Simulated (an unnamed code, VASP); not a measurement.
# W2C: VASP beside the unnamed code, part 2 of 2

One calculation is typed for both programs; each brings its own data sets. How far apart do they land? The cell is taken from a series of runs on this material, whose earlier steps may have relaxed, scaled, displaced or heated it; both programs get it as it stands.

VASP 6.6.1 and the unnamed code.

So far: Starting point; VASP: zone-centre phonons, PBE.

### 3. The unnamed code: zone-centre phonons, PBE

Level of this step: the unnamed code beside VASP: Kohn-Sham DFT, plane waves, PBE (unnamed code).

The unnamed code runs on its PAW soft_1 files.

The same cell, functional, mesh and smearing now go to the unnamed code, which takes its cutoff from its data sets.

Input file input.yaml:

```yaml
crystal:
  lattice:
    - [2.9888854564, 0.0, 0.0]
    - [-1.4944427282, 2.4888949369, 0.0]
    - [0.0, 0.0, 28.6]
  atoms:
    - { symbol: C, position: [0.0, 0.0, 0.3496503497] }
    - { symbol: W, position: [0.3398332535, 0.6796665069, 0.3939883851] }
    - { symbol: W, position: [0.6601667465, 0.3203334931, 0.3053123143] }
  periodic: [true, true, false]
kpoints:
  mp_grid: { grid: [18, 18, 1] }
hamiltonian:
  xc: pbe
  pseudopotentials: { kind: paw, paw: { folder: soft_1 } }
scf:
  occupations: { method: methfessel_paxton, width: 0.2 }
output:
  eigenvalues: true
phonons:
  method: dfpt
```

Command:

```bash
dft run input.yaml --threads 4 --pin off --max-ram 16384MiB --backend cpu --events-out ev --progress --plain --runs-dir out
```

Numbers of over 12 decimals in the logs are rounded to 6 here.

Output:

```text
Warning: crystal.symmetry: narrowed to the stabiliser of the run's FFT grids — unitary ops 4 → 2. A phonons.method: dfpt run fills in the rows of the dynamical matrix that it does not solve by its symmetry operations, which is exact only for operations that map its FFT grids onto themselves: filled in by any other, the frequencies could depend on the order in which like atoms are typed, or, by more than the grids' own error, on where the crystal sits among the grids' points. Excluded: 2 operations. The run can therefore solve more perturbations, solve them on more k-points, or both, and cost more. [rest of the remark cut]
Engine: dft, aarch64-unknown-linux-gnu
Pseudopotentials: kind: paw
Pseudopotential: C, paw, valence charge 4, recommended cutoff 420 eV (normal), soft_1/C.paw
Pseudopotential: W, paw, valence charge 14, recommended cutoff 420 eV (normal), soft_1/W.paw
Functional definition: PBE
  parameter kappa = 0.804
  parameter beta = 0.066725
  exchange = pbe_x(kappa = kappa, mu = beta*pi^2/3)
  correlation = pbe_c(beta = beta)
Crystal: 3 atoms, lattice volume = 212.756 Å³
Basis set: ecut = 420 eV, 4115 PW (Γ), exchange–correlation on 40×40×384 points (8 copies of the dense FFT grid, shifted against one another)
Bands: 20, of which v1, the nominal top of the filled ones, is band 16 counted from 1 (15 counted from 0)
Symmetry: 4 space group operations
k-points: 91 of 324 (irreducible under 2 space group operations, time reversal used)
Non-local potential: C, projectors of the file, l = 0: 2, l = 1: 2, l = 2: 1
Non-local potential: W, projectors of the file, l = 0: 3, l = 1: 2, l = 2: 2, l = 3: 1
PAW form: soft (Blöchl's): semilocal exchange-correlation on the pseudo side does not see the compensation charge
PAW one-centre angular grid: C, 110 points (default); XC on 64 Gauss nodes
PAW one-centre angular grid: W, 590 points (default); XC on 64 Gauss nodes
Initial density: superposition of atomic densities (neutral atoms: chi_scale 0, normalization atom)
Initial wavefunctions: pseudopotential atomic-orbital guess
Functional: x = pbe(κ = 0.804, μ = 0.219515), c = pbe(β = 0.066725)
SCF iter   1: F=—  HF=-21022.425732 eV  |F-HF|=—  |Δ(HF+E_count)|=         —  Δρ=5.27e-2  dr2=1.35e1  ethr=3.10e-3  ⟨swp⟩=11.5  Hψ=32646  notcnv=0
automatic band count: the SCF goes on with 24 bands, as 20 were too few: they end inside the smearing window of the response
preconditioner: auto → LDOS  [metal: Δε(μ)=0.017 eV  Ē_g=9.369 eV  σ=0.200 eV  W_gap=0.07  n_scr=18 (ndim 8)  ℏωp=10.2 eV  f_vac=0.741  D(μ)=1.95/eV (n_scr^D=10)  β→1.0]
SCF iter   2: F=—  HF=-21021.003526 eV  |F-HF|=—  |Δ(HF+E_count)|=    1.42e0  S|Δr|=    0.00e0  Δρ=3.93e-2  dr2=7.01e0  ethr=3.10e-3  ⟨swp⟩=5.7  Hψ=7934  notcnv=0  defer=261
SCF iter   3: F=—  HF=-21019.679341 eV  |F-HF|=—  |Δ(HF+E_count)|=    1.32e0  S|Δr|=    0.00e0  Δρ=5.04e-3  dr2=1.08e-1  ethr=3.10e-3  ⟨swp⟩=4.1  Hψ=6174  notcnv=0  defer=218
SCF iter   4: F=—  HF=-21019.662820 eV  |F-HF|=—  |Δ(HF+E_count)|=   1.65e-2  S|Δr|=    0.00e0  Δρ=1.42e-3  dr2=4.54e-3  ethr=3.37e-4  ⟨swp⟩=3.5  Hψ=5013  notcnv=0  defer=225
SCF iter   5: F=—  HF=-21019.663761 eV  |F-HF|=—  |Δ(HF+E_count)|=   9.41e-4  S|Δr|=    0.00e0  Δρ=3.23e-4  dr2=3.68e-4  ethr=1.42e-5  ⟨swp⟩=4.3  Hψ=4844  notcnv=0  defer=225
SCF iter   6: F=—  HF=-21019.663822 eV  |F-HF|=—  |Δ(HF+E_count)|=   6.11e-5  S|Δr|=    0.00e0  Δρ=1.11e-4  dr2=1.81e-5  ethr=1.15e-6  ⟨swp⟩=3.8  Hψ=3755  notcnv=0  defer=225
SCF iter   7: F=—  HF=-21019.663860 eV  |F-HF|=—  |Δ(HF+E_count)|=   3.84e-5  S|Δr|=    0.00e0  Δρ=2.75e-5  dr2=1.51e-6  ethr=5.65e-8  ⟨swp⟩=3.9  Hψ=4589  notcnv=0  defer=225
SCF iter   8: F=—  HF=-21019.663983 eV  |F-HF|=—  |Δ(HF+E_count)|=   1.23e-4  S|Δr|=    0.00e0  Δρ=5.07e-6  dr2=4.11e-8  ethr=4.72e-9  ⟨swp⟩=4.1  Hψ=4848  notcnv=0  defer=227
SCF iter   9: F=—  HF=-21019.663983 eV  |F-HF|=—  |Δ(HF+E_count)|=   3.00e-7  S|Δr|=    0.00e0  Δρ=1.29e-6  dr2=3.81e-9  ethr=1.28e-10  ⟨swp⟩=3.8  Hψ=4299  notcnv=0  defer=227
SCF iter  10: F=—  HF=-21019.663983 eV  |F-HF|=—  |Δ(HF+E_count)|=   1.91e-8  S|Δr|=    0.00e0  Δρ=2.60e-7  dr2=9.17e-11  ethr=1.19e-11  ⟨swp⟩=4.5  Hψ=4994  notcnv=0  defer=227
SCF iter  11: F=-21019.663983 eV  HF=-21019.663983 eV  |F-HF|=6.18e-11  |Δ(HF+E_count)|=   2.23e-9  S|Δr|=    0.00e0  Δρ=5.51e-8  dr2=5.70e-12  ethr=1.00e-12  ⟨swp⟩=26.6  Hψ=23489  notcnv=0
SCF 1 converged in 11 iterations: F = -21019.663983 eV  dr2 = 5.70e-12
  greatest PAW one-centre occupation: 0.999 electrons in one spin orbital (limit 2), on the W atom at site 2 (counted from 0), in its partial waves of l = 0
DFPT response loops at Γ: preconditioner auto → none (partly filled bands, converged f_vac=0.745); β = 0.50; Broyden in place of MSR1
SCF converged after 11 iterations
Stability not checked: this state was not tested for a lower state beside it, because cold or Methfessel-Paxton smearing, or corrected tetrahedra, fill the levels in a way that the test cannot read (fill_not_monotonic; see scf.lower_state_search)
Free energy (F): -21019.663983 eV
Harris-Foulkes:  -21019.663983 eV  (|F-HF|=6.18e-11)
Internal energy: -21019.667587 eV  (E = F + TS)
E sigma→0 (E₀):  -21019.664884 eV
Entropy (-TS):   0.003604 eV (1.201 meV/atom)
Fermi energy:    -5.200275 eV
Step filling:    the computed levels leave a gap of 0.0143 eV = 0.1 smearing widths at the electron count; against every level under it full and every level over it empty, smearing changes F+E_penalty+E_count by +0.282 meV and its σ→0 estimate by -0.618 meV
--- Per-component energies (eV) ---
  E_band       = -1001.783116
  E_kinetic    = 926.947153
  E_local      = -72031.648212  (includes V_loc(G=0)·N_el)
  E_nonlocal   = -26.949129
  E_hartree    = 35489.295106
  E_xc         = -579.759343
  E_vxc        = -517.150641  (∫ρ·V_xc dr)
  E_paw        = -17255.123792  (= ΣΔE_a)
  E_vpaw       = -331.572800  (= ΣTr[D̂ρ^β])
  E_aug_tail   = 0.000307  (compensation charges beyond the density's cutoff)
  E_ewald      = 32457.570322
  E_smearing   = 0.003604  (= −TS)
  E_closure    = -0.000000  (closes the sum)
  Σ components = -21019.663983   (vs F -21019.663983, Δ=0.00e0)
--- Band table (eV; the first three rows and the last of 91) ---
  k-point 0: bands = [... 12 lower, -8.4511, -6.5574, -6.2169, -6.2033, -5.7461, -4.3511, -4.2692, -3.9346, ... 4 higher]
  k-point 1: bands = [... 12 lower, -8.3876, -6.4552, -6.3637, -6.1130, -5.8973, -4.5212, -4.4687, -3.7379, ... 4 higher]
  k-point 2: bands = [... 12 lower, -8.2380, -6.6819, -6.4101, -6.1548, -5.8567, -4.7002, -4.6002, -3.4655, ... 4 higher]
  k-point 90: bands = [... 12 lower, -7.7242, -6.9226, -6.6516, -5.6561, -4.2103, -3.4467, -2.2423, -1.9577, ... 4 higher]
  ° read free of the cell's end (the report's vacuum.weakly_bound_levels)
--- Phonons (Γ-DFPT): 9 representative perturbations + reference, on 91 of 324 k-points (Σ response iterations 46) ---
  ASR residual: 7.864e-5 → 0.000e0 eV/Å²; symmetrization residual: 3.222e-6 eV/Å²
  The last average, over the group as it would stand without the narrowing to the FFT grids, took up to 1.991e-6 eV/Å² of the zone centre's force constants
  ASR residual per site (eV/Å²): 7.86e-5 5.98e-5 6.05e-5
  Γ frequencies (cm⁻¹): 0.00 0.00 0.00 89.86 95.96 137.41 607.28 609.06 695.47
  non-analytic LO–TO correction: not included (Born effective charges unavailable; polar crystals: no LO–TO splitting at Γ)
```

Elapsed: 1.8 min, on 4 threads of Arm Neoverse V2, shared host; peak memory 1.5 GiB.

### 4. Side by side

Known differences besides the potentials themselves: the unnamed code cuts the interaction across the vacuum, VASP repeats the sheet without a dipole correction; the data sets hold 32 valence electrons in the unnamed code (on its PAW soft_1 files) and 16 in VASP; the cutoff is 420 eV in the unnamed code and 600 eV in VASP. Total energies have different zeros and are not compared.

The two programs side by side:

```csv
quantity,unnamed code,VASP,difference
optical mode 1 (cm⁻¹),89.9,91.8,-2.10 %
optical mode 2 (cm⁻¹),96.0,97.9,-2.01 %
optical mode 3 (cm⁻¹),137.4,138.9,-1.08 %
optical mode 4 (cm⁻¹),607.3,618.2,-1.77 %
optical mode 5 (cm⁻¹),609.1,621.4,-1.99 %
optical mode 6 (cm⁻¹),695.5,709.0,-1.91 %
```

Modes are paired by rising frequency, not by their patterns, so a pair may set unlike modes beside each other; they are those without the splitting of longitudinal modes. Where the cell holds vacuum, a pressure given here is an average over it and none of the material.

### 5. What came out

```
r.m.s. difference of the optical zone-centre modes, each program's sorted by frequency (zone-centre phonons, PBE) : 8.8 cm⁻¹
difference in optical mode 1 (zone-centre phonons, PBE)                                                           : -2.1 %
```

What this shows: The r.m.s. difference of the optical zone-centre modes, each program's sorted by frequency is 8.8 cm⁻¹ (zone-centre phonons, PBE). The data sets hold unlike numbers of valence electrons (32 in the unnamed code and 16 in VASP), so part of the differences may come from the potentials. Among the rows given in per cent, the largest difference of the zone-centre phonons, PBE pair is in optical mode 1, -2.1 %. Such differences can come from data sets, numerical settings and the points named under the comparisons, not from the functional's error against experiment.

[Lines on the potential files, build, host, timing and source positions are cut from VASP's logs without a mark.]

[Logs are printed without paths, hosts, clocks, repeated set-up lines and the standing remarks that a program may print on its own settings, such as how far it seeks lower states.]

[Hosts, paths, dates, database ids (printed as entryN), source tags and the programs' standing remarks are cut or masked in the printed files.]

[VASP runs that did not converge can be left out without a line of their own.]
